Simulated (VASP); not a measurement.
# Al3InN4 (Pmn2_1) in VASP: relaxation of cell and atoms with PBE

Aim: the relaxation of cell and atoms of Al3InN4 with PBE.

Program: VASP 6.6.1. These are calculated values, not measurements. Logs are shortened: lines on timing, memory, paths and dates and some standing lists are left out, and cuts for length are marked.

**1. The crystal as given**

Symmetry: Pmn2_1, No. 31, orthorhombic system. The conventional cell has a = 6.476 Å, b = 5.576 Å, c = 5.221 Å, α = 90.00°, β = 90.00°, γ = 90.00°. Al (site symmetry m) is surrounded by 4 N at 1.89 to 1.93 Å. Al (site symmetry 1) is surrounded by 4 N at 1.90 to 1.94 Å. In (site symmetry m) is surrounded by 4 N at 2.15 to 2.21 Å. N (site symmetry m) is surrounded by 3 Al at 1.92 Å and 1 In at 2.16 Å. N (site symmetry 1) is surrounded by 3 Al at 1.89 to 1.91 Å and 1 In at 2.15 Å. Around N (site symmetry m) lie 3 Al at 1.93 to 1.94 Å and 1 In at 2.21 Å.

The cell was built by a generator and needn't be a form met in nature.

**2. Relaxation of cell and atoms, PBE**

The input, INCAR:

```
PREC = Accurate
ENCUT = 520
EDIFF = 1E-6
ISMEAR = 0
SIGMA = 0.03
LREAL = False
LASPH = True
NELM = 120
ALGO = Normal
ISIF = 3
LWAVE = False
LCHARG = False
GGA = PE
IBRION = 2
NSW = 90
EDIFFG = -0.01
KPAR = 4
```

The input, KPOINTS:

```
regular mesh
0
Gamma
  4 6 6
```

The input, POSCAR:

```
Al3InN4
1.0
    6.4760000000      0.0000000000      0.0000000000
    0.0000000000      5.5760000000      0.0000000000
    0.0000000000      0.0000000000      5.2210000000
Al In N
6 2 8
Direct
    0.0000000000      0.1793400300      0.5002873000
    0.2495367500      0.6626614100      0.4993296300
    0.7504632500      0.6626614100      0.4993296300
    0.5000000000      0.8206599700      0.0002873000
    0.7495367500      0.3373385900      0.9993296300
    0.2504632500      0.3373385900      0.9993296300
    0.5000000000      0.1648134900      0.4970312200
    0.0000000000      0.8351865100      0.9970312200
    0.0000000000      0.2031922500      0.8663091400
    0.2717727000      0.6527977000      0.8640107300
    0.7282273000      0.6527977000      0.8640107300
    0.0000000000      0.8416427500      0.4196514100
    0.5000000000      0.7968077500      0.3663091400
    0.7717727000      0.3472023000      0.3640107300
    0.2282273000      0.3472023000      0.3640107300
    0.5000000000      0.1583572500      0.9196514100
```

Potentials or basis: VASP PAW PBE potentials, release 64 (Al, In_d, N).

Launch:

```sh
cat potpaw_PBE.64/Al/POTCAR potpaw_PBE.64/In_d/POTCAR potpaw_PBE.64/N/POTCAR > POTCAR
mpirun -np 4 vasp_std > vasp.out
```

OUTCAR:

```text
PREC = Accurate
   ENCUT = 520
   EDIFF = 1E-6
   ISMEAR = 0
   LREAL = False
   LASPH = True
   NELM = 120
   ISIF = 3
   GGA = PE
   IBRION = 2
   NSW = 90
   EDIFFG = -0.01

 ion  position               nearest neighbor table
   1  0.000  0.179  0.500-  14 1.89  15 1.89   9 1.92  12 1.93   2 3.14   3 3.14   5 3.19   6 3.19
                             5 3.20   6 3.20   8 3.23   7 3.24   7 3.24   8 3.25   3 3.30   2 3.30
   2  0.250  0.663  0.499-  15 1.90  10 1.91  13 1.92  12 1.94   1 3.14   6 3.18   6 3.18   4 3.19
                             4 3.20   8 3.21   7 3.22   8 3.23   3 3.23   7 3.24   3 3.24   1 3.30
   3  0.750  0.663  0.499-  14 1.90  11 1.91  13 1.92  12 1.94   1 3.14   5 3.18   5 3.18   4 3.19
                             4 3.20   8 3.21   7 3.22   8 3.23   2 3.23   7 3.24   2 3.24   1 3.30
   4  0.500  0.821  0.000-  10 1.89  11 1.89  13 1.92  16 1.93   5 3.14   6 3.14   2 3.19   3 3.19
                             2 3.20   3 3.20   7 3.23   8 3.24   8 3.24   7 3.25   5 3.30   6 3.30
   5  0.750  0.337  0.999-  11 1.90  14 1.91   9 1.92  16 1.94   4 3.14   3 3.18   3 3.18   1 3.19
                             1 3.20   7 3.21   8 3.22   7 3.23   6 3.23   8 3.24   6 3.24   4 3.30
   6  0.250  0.337  0.999-  10 1.90  15 1.91   9 1.92  16 1.94   4 3.14   2 3.18   2 3.18   1 3.19
                             1 3.20   7 3.21   8 3.22   7 3.23   5 3.23   8 3.24   5 3.24   4 3.30
   7  0.500  0.165  0.497-  14 2.15  15 2.15  13 2.16  16 2.21   5 3.21   6 3.21   2 3.22   3 3.22
                             4 3.23   6 3.23   5 3.23   2 3.24   3 3.24   1 3.24   1 3.24   4 3.25
   8  0.000  0.835  0.997-  10 2.15  11 2.15   9 2.16  12 2.21   2 3.21   3 3.21   5 3.22   6 3.22
                             1 3.23   3 3.23   2 3.23   6 3.24   5 3.24   4 3.24   4 3.24   1 3.25
   9  0.000  0.203  0.866-   1 1.92   5 1.92   6 1.92   8 2.16
  10  0.272  0.653  0.864-   4 1.89   6 1.90   2 1.91   8 2.15
  11  0.728  0.653  0.864-   4 1.89   5 1.90   3 1.91   8 2.15
  12  0.000  0.842  0.420-   1 1.93   2 1.94   3 1.94   8 2.21
  13  0.500  0.797  0.366-   4 1.92   3 1.92   2 1.92   7 2.16
  14  0.772  0.347  0.364-   1 1.89   3 1.90   5 1.91   7 2.15
  15  0.228  0.347  0.364-   1 1.89   2 1.90   6 1.91   7 2.15
  16  0.500  0.158  0.920-   4 1.93   5 1.94   6 1.94   7 2.21

  LATTYP: Found a simple orthorhombic cell.
 ALAT       =     5.2210000000
 B/A-ratio  =     1.0679946370
 C/A-ratio  =     1.2403754070

  Lattice vectors:

 A1 = (   0.0000000000,   0.0000000000,  -5.2210000000)
 A2 = (   0.0000000000,   5.5760000000,   0.0000000000)
 A3 = (   6.4760000000,   0.0000000000,   0.0000000000)

Analysis of symmetry for initial positions (statically):
=====================================================================
 Subroutine PRICEL returns:
 Original cell was already a primitive cell.

 Routine SETGRP: Setting up the symmetry group for a
 simple orthorhombic supercell.

 Subroutine GETGRP returns: Found  4 space group operations
 (whereof  2 operations were pure point group operations)
 out of a pool of  8 trial point group operations.

The static configuration has the point symmetry C_1h.
 The point group associated with its full space group is C_2v.

Analysis of symmetry for dynamics (positions and initial velocities):
=====================================================================
 Subroutine PRICEL returns:
 Original cell was already a primitive cell.

 Routine SETGRP: Setting up the symmetry group for a
 simple orthorhombic supercell.

 Subroutine GETGRP returns: Found  4 space group operations
 (whereof  2 operations were pure point group operations)
 out of a pool of  8 trial point group operations.

The dynamic configuration has the point symmetry C_1h.
 The point group associated with its full space group is C_2v.

 Subroutine INISYM returns: Found  4 space group operations
 (whereof  2 operations are pure point group operations),
 and found     1 'primitive' translations

----------------------------------------------------------------------------------------

                                     Primitive cell

  volume of cell :     188.5312

  direct lattice vectors                    reciprocal lattice vectors
     6.476000000  0.000000000  0.000000000     0.154416306  0.000000000  0.000000000
     0.000000000  5.576000000  0.000000000     0.000000000  0.179340029  0.000000000
     0.000000000  0.000000000  5.221000000     0.000000000  0.000000000  0.191534189

  length of vectors
     6.476000000  5.576000000  5.221000000     0.154416306  0.179340029  0.191534189

  position of ions in fractional coordinates (direct lattice)
     0.000000000  0.179340030  0.500287300
     0.249536750  0.662661410  0.499329630
     0.750463250  0.662661410  0.499329630
     0.500000000  0.820659970  0.000287300
     0.749536750  0.337338590  0.999329630
     0.250463250  0.337338590  0.999329630
[... 8 lines left out ...]
     0.228227300  0.347202300  0.364010730
     0.500000000  0.158357250  0.919651410

  ion indices of the primitive-cell ions
   primitive index   ion index
                 1           1
                 2           2
                 3           3
                 4           4
                 5           5
                 6           6
[... 8 lines left out ...]
                15          15
                16          16

----------------------------------------------------------------------------------------

 KPOINTS: regular mesh

Automatic generation of k-mesh.
 Grid dimensions read from file:
 generate k-points for:    4    6    6

 Generating k-lattice:

  Cartesian coordinates                     Fractional coordinates (reciprocal lattice)
     0.038604077  0.000000000  0.000000000     0.250000000  0.000000000  0.000000000
     0.000000000  0.029890005  0.000000000     0.000000000  0.166666667  0.000000000
     0.000000000  0.000000000  0.031922365     0.000000000  0.000000000  0.166666667

  Length of vectors
     0.038604077  0.029890005  0.031922365

  Shift w.r.t. Gamma in fractional coordinates (k-lattice)
     0.000000000  0.000000000  0.000000000

 Subroutine IBZKPT returns following result:
 ===========================================

 Found     48 irreducible k-points:

 Following reciprocal coordinates:
            Coordinates               Weight
  0.000000  0.000000  0.000000      1.000000
  0.250000  0.000000  0.000000      2.000000
  0.500000  0.000000  0.000000      1.000000
  0.000000  0.166667  0.000000      2.000000
  0.250000  0.166667  0.000000      4.000000
  0.500000  0.166667  0.000000      2.000000
[... 16 lines left out ...]
  0.250000  0.500000  0.166667      4.000000
  0.500000  0.500000  0.166667      2.000000
 [... further k-points ...]
   k-points           NKPTS =     48   k-points in BZ     NKDIM =     48   number of bands    NBANDS=     51
   number of dos      NEDOS =    301   number of ions     NIONS =     16
   total plane-waves  NPLWV =  80640
   dimension x,y,z NGX =    48 NGY =   42 NGZ =   40
   dimension x,y,z NGXF=    96 NGYF=   84 NGZF=   80
   ions per type =               6   2   8
   NGX,Y,Z   is equivalent  to a cutoff of  12.32, 12.52, 12.74 a.u.
   NGXF,Y,Z  is equivalent  to a cutoff of  24.64, 25.04, 25.47 a.u.
 SYSTEM =  unknown system
   PREC   = accura    normal or accurate (medium, high low for compatibility)
   ISTART =      0    job   : 0-new  1-cont  2-samecut
   ICHARG =      2    charge: 1-file 2-atom 10-const
   ISPIN  =      1    spin polarized calculation?
   LNONCOLLINEAR =      F non collinear calculations
   LSORBIT =      F    spin-orbit coupling
   LASPH  =      T    aspherical Exc in radial PAW
   ENCUT  =  520.0 eV  38.22 Ry    6.18 a.u.  12.04 10.37  9.71*2*pi/ulx,y,z
   NELM   =    120;   NELMIN=  2; NELMDL= -5     # of ELM steps
   EDIFF  = 0.1E-05   stopping-criterion for ELM
   LREAL  =      F    real-space projection
   EDIFFG = -.1E-01   stopping-criterion for IOM
   NSW    =     90    number of steps for IOM
   IBRION =      2    ionic relax: 0-MD 1-quasi-New 2-CG
   NFREE  =      1    steps in history (QN), initial steepest desc. (CG)
   ISIF   =      3    stress and relaxation
   ISYM   =      2    0-nonsym 1-usesym 2-fastsym
   POTIM  = 0.5000    time-step for ionic-motion
   TEBEG  =    0.0;   TEEND  =   0.0 temperature during run
   PSTRESS=    0.0 pullay stress
   NELECT =      84.0000    total number of electrons
   NUPDOWN=      -1.0000    fix difference up-down
   EMIN   =  10.00;   EMAX   =-10.00  energy-range for DOS
   EFERMI =   0.00;   METHOD = LEGACY
   ISMEAR =     0;   SIGMA  =   0.03  broadening in eV -4-tet -1-fermi 0-gaus
   EFERMI_NEDOS =   21; number of points for ismear=-14 and -15
   IALGO  =     38    algorithm
   IMIX   =      4    mixing-type and parameters
     AMIX     =   0.40;   BMIX     =  1.00
     AMIX_MAG =   1.60;   BMIX_MAG =  1.00
  volume/ion in A,a.u.               =      11.78        79.52
  Fermi-wavevector in a.u.,A,eV,Ry     =   1.250375  2.362865 21.271849  1.563437
  Thomas-Fermi vector in A             =   2.384372
   LORBIT       =      0    0 simple, 1 ext, 2 COOP (PROOUT), +10 PAW based schemes
   GGA     = PE    functional components
   LHFCALC =     F    Hartree Fock is set to
   AEXX    =    0.0000 exact exchange contribution
   IVDW    =     0    specifies the selected vdW correction
   LEPSILON=     F    determine dielectric tensor
   LRPA    =     F    only Hartree local field effects (RPA)
 conjugate gradient relaxation of ions
 non-spin polarized calculation
 Gauss-broadening in eV      SIGMA  =   0.03
  energy-cutoff  :      520.00
  volume of cell :      188.53
 maximum number of plane-waves:      5116
   NGX = 25   NGY = 21   NGZ = 19

--------------------------------------- Ionic step        1  -------------------------------------------

 number of electron      83.9999997 magnetization

 Free energy of the ion-electron system (eV)
  ---------------------------------------------------
  ext. energy  EPLUGINS =         0.00000000
  ---------------------------------------------------
  free energy    TOTEN  =      -110.35911690 eV

  energy without entropy =     -110.35911690  energy(sigma->0) =     -110.35911690

------------------------ aborting loop because EDIFF is reached ----------------------------------------

  FORCE on cell =-STRESS in cart. coord.  units (eV):
  Direction    XX          YY          ZZ          XY          YZ          ZX
  --------------------------------------------------------------------------------------
  -------------------------------------------------------------------------------------
  Total       -0.1180631      0.5322362      0.0336498      0.0000000      0.0000000      0.0000000
  in kB       -1.0033245      4.5230532      0.2859631      0.0000000      0.0000000      0.0000000
  external PRESSURE =       1.2685639 kB  Pullay stress =       0.0000000 kB
[... 235 lines left out ...]
  energy  without entropy=     -110.3612541532  energy(sigma->0) =     -110.36125415

--------------------------------------- Ionic step        6  -------------------------------------------

 number of electron      83.9999995 magnetization

 Free energy of the ion-electron system (eV)
  ---------------------------------------------------
  ext. energy  EPLUGINS =         0.00000000
  ---------------------------------------------------
  free energy    TOTEN  =      -110.36135303 eV

  energy without entropy =     -110.36135303  energy(sigma->0) =     -110.36135303

 E-fermi :   6.1973     XC(G=0): -10.8474

 val. band max:        6.0433767020   @ k =   0.0000   0.0000   0.0000
 cond. band min:       8.5596045815   @ k =   0.0000   0.0000   0.0000
 fundamental gap:      2.5162278795
 Fermi energy:         6.1972977988

 k-point     1 :       0.0000    0.0000    0.0000
  band No.  band energies     occupation
      1      -8.7204      2.00000
      2      -7.8789      2.00000
      3      -7.7928      2.00000
      4      -7.7822      2.00000
      5      -7.5263      2.00000
      6      -7.5142      2.00000
[... 1285 lines left out ...]
     50      12.8734      0.00000
     51      13.5547      0.00000

 [... further k-points ...]

------------------------ aborting loop because EDIFF is reached ----------------------------------------

  FORCE on cell =-STRESS in cart. coord.  units (eV):
  Direction    XX          YY          ZZ          XY          YZ          ZX
  --------------------------------------------------------------------------------------
  -------------------------------------------------------------------------------------
  Total       -0.0107428      0.0166391     -0.0372440      0.0000000      0.0000000      0.0000000
  in kB       -0.0912225      0.1412904     -0.3162564      0.0000000      0.0000000      0.0000000
  external PRESSURE =      -0.0887295 kB  Pullay stress =       0.0000000 kB
[... 31 lines left out ...]
  FREE ENERGIE OF THE ION-ELECTRON SYSTEM (eV)
  ---------------------------------------------------
  free  energy   TOTEN  =      -110.3613530305 eV

  energy  without entropy=     -110.3613530305  energy(sigma->0) =     -110.36135303

 reached required accuracy - stopping structural energy minimisation
```

Wall time 2.8 min (4 MPI ranks of Intel Xeon 6975P-C (Granite Rapids), shared host); peak memory 0.52 GiB.

What came out:

| Item | Value |
| --- | --- |
| Free energy | -110.3614 eV |
| Relaxed volume | 11.79 Å³/atom |
| Relaxed cell | a = 6.464 Å, b = 5.587 Å, c = 5.224 Å, α = 90.00°, β = 90.00°, γ = 90.00° |
| Space group after relaxing (to 0.05 Å) | Pmn2_1 (No. 31) |
| Energy gained by relaxing | 0.1 meV/atom |
| Ionic steps | 6 |
| Pressure after relaxing | 0.0 GPa |
| Largest force after relaxing | 0.010 eV/Å |
| Band gap on the k mesh | 2.52 eV, direct |

Forces in eV/Å, atoms in the order of the input:
```
Al   0.000  0.010  0.001
Al  -0.001  0.002 -0.003
Al   0.001  0.002 -0.003
Al   0.000 -0.010  0.001
Al  -0.001 -0.002 -0.003
Al   0.001 -0.002 -0.003
In   0.000 -0.008  0.004
In   0.000  0.008  0.004
N    0.000  0.003  0.003
N   -0.004  0.002  0.001
N    0.004  0.002  0.001
N    0.000 -0.002 -0.002
N    0.000 -0.003  0.003
N   -0.004 -0.002  0.001
N    0.004 -0.002  0.001
N    0.000  0.002 -0.002
```

Step by step:
```csv
step,energy change (eV),largest force (eV/Å),pressure (GPa),volume (Å³)
1,0.0000,0.0739,0.13,188.53
2,-0.0017,0.0268,-0.12,188.79
3,-0.0017,0.0267,-0.13,188.80
4,-0.0021,0.0203,0.06,188.60
5,-0.0021,0.0202,0.07,188.60
6,-0.0022,0.0097,-0.01,188.68
```

Final structure:
```
Al In N
1.0
     6.46424    0.00000    0.00000
     0.00000    5.58743    0.00000
     0.00000    0.00000    5.22394
Al In N
6 2 8
Direct
  0.00000 0.17899 0.50001
  0.24938 0.66245 0.49983
  0.75062 0.66245 0.49983
  0.50000 0.82101 0.00001
  0.74938 0.33755 0.99983
  0.25062 0.33755 0.99983
  0.50000 0.16378 0.49729
  0.00000 0.83622 0.99729
  0.00000 0.20343 0.86550
  0.27210 0.65209 0.86404
  0.72790 0.65209 0.86404
  0.00000 0.84206 0.41941
  0.50000 0.79657 0.36550
  0.77210 0.34791 0.36404
  0.22790 0.34791 0.36404
  0.50000 0.15794 0.91941
```

Caveat: spin-orbit coupling is left out, which moves the levels of the heavy elements. PBE gaps usually lie below the measured ones, often by a third to a half.
